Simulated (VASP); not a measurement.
Given:

```yaml
crystal:
  lattice:
    - [1.67970, 0.96977, 6.62730]
    - [-1.67970, 0.96977, 6.62730]
    - [0.00000, -1.93955, 6.62730]
  atoms:
    - { symbol: Zr, position: [0.00008, 0.00008, 0.00008] }
    - { symbol: Cl, position: [0.41869, 0.41869, 0.41869] }
    - { symbol: Cl, position: [0.24812, 0.24812, 0.24812] }
```

Computed with PBEsol GGA, VASP's PBE PAW potentials (set 64) (plane waves; VASP). Numerical set-up: 400 eV cut-off, Gaussian smearing of 0.050 eV, potentials Zr_sv Cl.

Without a dispersion term in the relaxation, distances and binding between the weakly bound layers, chains or molecules are unreliable, and so is what depends on them.

**Question.** What does the run give for the band gap (along the path) with the smallest direct gap where there is one?

**Answer.** 
```yaml
band gap (along the path): 0.82 eV
smallest direct gap (along the path): 1.55 eV
```

Only differences to runs with the same potentials and settings are physical.

The structure comes from a computed database's ZrCl2 entry (R3m); how it stands against other phases isn't given here. It was relaxed first.
